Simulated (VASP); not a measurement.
# HF: convergence, molecular dynamics at constant energy

HF, molecule in box, 2 atoms in the cell. PBE, molecular dynamics; PAW potentials F, H (PBE set). VASP 6.6.1.

Wanted: spread of the conserved energy within 1 meV/atom.

Ensemble: NVE; Temperature set (K): 600; Hydrogen mass (amu): natural.

POSCAR:
```
HF
1.0
   10.0000000000      0.0000000000      0.0000000000
    0.0000000000     10.0000000000      0.0000000000
    0.0000000000      0.0000000000     10.0000000000
F H
1 1
Direct
    0.4623000000      0.5165600000      0.4837600000
    0.5403000000      0.4876400000      0.5230400000
```

## Time step (fs)

| Time step (fs) | Spread of the conserved energy (meV/atom) | Time (s) |
|---|---|---|
| 3 | no result | 92 |
| 2 | 3.8 | 64 |
| 1.5 | 2.0 | 70 |
| 1 | 1.0 | 90 |
| 0.75 | 0.6 | 108 |
| 0.5 | 0.3 | 128 |
| 0.25 (reference) | 0.1 | 229 |

Chosen: 1, the loosest value from which every tighter one stays within the tolerance.

## All choices together

| Input | Spread of the conserved energy (meV/atom) | Time (s) |
|---|---|---|
| chosen settings | 1.0 | 90 |
| reference settings throughout | 0.1 | 229 |

The tolerance is met.

## The input

INCAR:
```
SYSTEM = HF
  GGA = PE
  PREC = Normal
  ENCUT = 400
  EDIFF = 1E-6
  NELMIN = 4
  NELM = 60
  ALGO = Normal
  LREAL = Auto
  LASPH = .TRUE.
  ISMEAR = 0
  SIGMA = 0.05
  ISYM = 0
  LWAVE = .FALSE.
  LCHARG = .FALSE.
  IBRION = 0
  NSW = 40
  POTIM = 1.0
  TEBEG = 600
  MDALGO = 1
  ANDERSEN_PROB = 0.0
  ISIF = 0
  RANDOM_SEED = 521538 0 0
  NCORE = 4
```

KPOINTS:
```
k-points
0
Gamma
  1 1 1
```

Commands:
```
cat potpaw_PBE.64/F/POTCAR potpaw_PBE.64/H/POTCAR > POTCAR
mpirun -np 4 vasp_gam > vasp.out
```

Limits: 40 fs of 2 atoms are too short for converged averages.

The chosen input took VASP 6.6.1 90 s on 4 cores (Intel Xeon Platinum 8259CL @ 2.50GHz (Skylake/Cascade Lake)), a shared host.

## An input that fails: time step far too long

It runs to its end, but gives no usable result.

Changed tags against the starting input:
```
- NSW = 80
- POTIM = 0.5
+ NSW = 20
+ POTIM = 5
```
